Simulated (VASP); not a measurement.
Output of a VASP run:

### OSZICAR
```
       N       E                     dE             d eps       ncg     rms          rms(c)
DAV:   1     0.102326252809E+03    0.10233E+03   -0.97162E+03   576   0.122E+03
DAV:   2    -0.614100492857E+00   -0.10294E+03   -0.99482E+02   704   0.253E+02
DAV:   3    -0.462420984250E+01   -0.40101E+01   -0.40048E+01   614   0.476E+01
DAV:   4    -0.464483203457E+01   -0.20622E-01   -0.20621E-01   674   0.413E+00
DAV:   5    -0.464505667205E+01   -0.22464E-03   -0.22464E-03   644   0.410E-01    0.526E+00
DAV:   6     0.108524367918E+02    0.15497E+02   -0.13222E+01   560   0.403E+01    0.522E+00
DAV:   7     0.875190264406E+01   -0.21005E+01   -0.10644E+00   560   0.120E+01    0.342E+00
DAV:   8     0.876533719404E+01    0.13435E-01   -0.10654E-01   572   0.335E+00    0.198E+00
DAV:   9     0.875932979114E+01   -0.60074E-02   -0.68330E-02   560   0.275E+00    0.304E-01
DAV:  10     0.882203568640E+01    0.62706E-01   -0.16201E-01   560   0.444E+00    0.338E-01
DAV:  11     0.874125406471E+01   -0.80782E-01   -0.43127E-02   560   0.243E+00    0.886E-02
DAV:  12     0.873435166446E+01   -0.69024E-02   -0.17695E-02   572   0.152E+00    0.106E-01
DAV:  13     0.873253729314E+01   -0.18144E-02   -0.11269E-03   602   0.325E-01    0.637E-02
DAV:  14     0.873119280981E+01   -0.13445E-02   -0.12954E-03   560   0.395E-01    0.205E-02
DAV:  15     0.873110033080E+01   -0.92479E-04   -0.36911E-05   614   0.652E-02    0.129E-02
DAV:  16     0.873108372975E+01   -0.16601E-04   -0.17677E-05   584   0.468E-02    0.809E-03
DAV:  17     0.873108044272E+01   -0.32870E-05   -0.79911E-06   584   0.295E-02    0.313E-03
DAV:  18     0.873107790263E+01   -0.25401E-05   -0.12849E-06   596   0.122E-02    0.343E-03
DAV:  19     0.873107762917E+01   -0.27346E-06   -0.38317E-08   442   0.215E-03    0.186E-03
DAV:  20     0.873107741998E+01   -0.20919E-06   -0.41759E-08   436   0.243E-03    0.251E-04
DAV:  21     0.873107736742E+01   -0.52562E-07   -0.24583E-09   316   0.588E-04
   1 F= 0.87310774E+01 E0= 0.87310774E+01  d E =-.504749E-11
```

File OUTCAR:
```
------------------------ aborting loop because EDIFF is reached ----------------------------------------
  FORCE on cell =-STRESS in cart. coord.  units (eV):
  Direction    XX          YY          ZZ          XY          YZ          ZX
  --------------------------------------------------------------------------------------
  Total        0.6709773      0.6709773      0.6709773      0.0000000      0.0000000      0.0000000
  in kB       20.6696478     20.6696478     20.6696478      0.0000000      0.0000000      0.0000000
  external PRESSURE =      20.6696478 kB  Pullay stress =       0.0000000 kB
  volume of cell :       52.01
      direct lattice vectors                 reciprocal lattice vectors
     3.732745956  0.000000000  0.000000000     0.267899292  0.000000000  0.000000000
     0.000000000  3.732745956  0.000000000     0.000000000  0.267899292  0.000000000
     0.000000000  0.000000000  3.732745956     0.000000000  0.000000000  0.267899292
 POSITION                                       TOTAL-FORCE (eV/Angst)
 -----------------------------------------------------------------------------------
      0.00000      0.00000      0.00000         0.000000      0.000000      0.000000
      1.86637      1.86637      1.86637         0.000000      0.000000      0.000000
 -----------------------------------------------------------------------------------
    total drift:                               -0.000000      0.000000      0.000000
  FREE ENERGIE OF THE ION-ELECTRON SYSTEM (eV)
  ---------------------------------------------------
  free  energy   TOTEN  =         8.7310773674 eV

  energy  without entropy=        8.7310773674  energy(sigma->0) =        8.73107737
```
(Selected blocks of OUTCAR.)

POSCAR:
```
TlCl
1
    3.7327459562     0.0000000000     0.0000000000
    0.0000000000     3.7327459562     0.0000000000
    0.0000000000     0.0000000000     3.7327459562
Tl Cl
1 1
Direct
  0.0000000000   0.0000000000   0.0000000000
  0.5000000000   0.5000000000   0.5000000000
```

Q: Write an INCAR and KPOINTS that could have produced this output.

A: One answer among several that fit: the input of the run itself, MS2 meta-GGA, plane waves, VASP's PBE PAW potentials (set 64).

INCAR:
```
# general
SYSTEM  = TlCl
PREC    = Accurate
ENCUT   = 520
LREAL   = .FALSE.
LASPH   = .TRUE.

# electronic loop
EDIFF   = 1E-7
NELM    = 100
ALGO    = Normal
LMAXMIX = 4
LMIXTAU = .TRUE.

# smearing
ISMEAR  = 0
SIGMA   = 0.05

# functional
METAGGA = MS2

# ions
ISIF    = 2

# output
LWAVE   = .FALSE.
LCHARG  = .FALSE.
```

### KPOINTS
```
Automatic
0
Gamma
  7 7 7
0 0 0
```

POTCAR, in this order: Tl_d Cl (PBE.64 set). Program: vasp_std.

The compound is TlCl in the CsCl type structure. This cell is one point of a volume scan, at 0.94 of the reference volume.
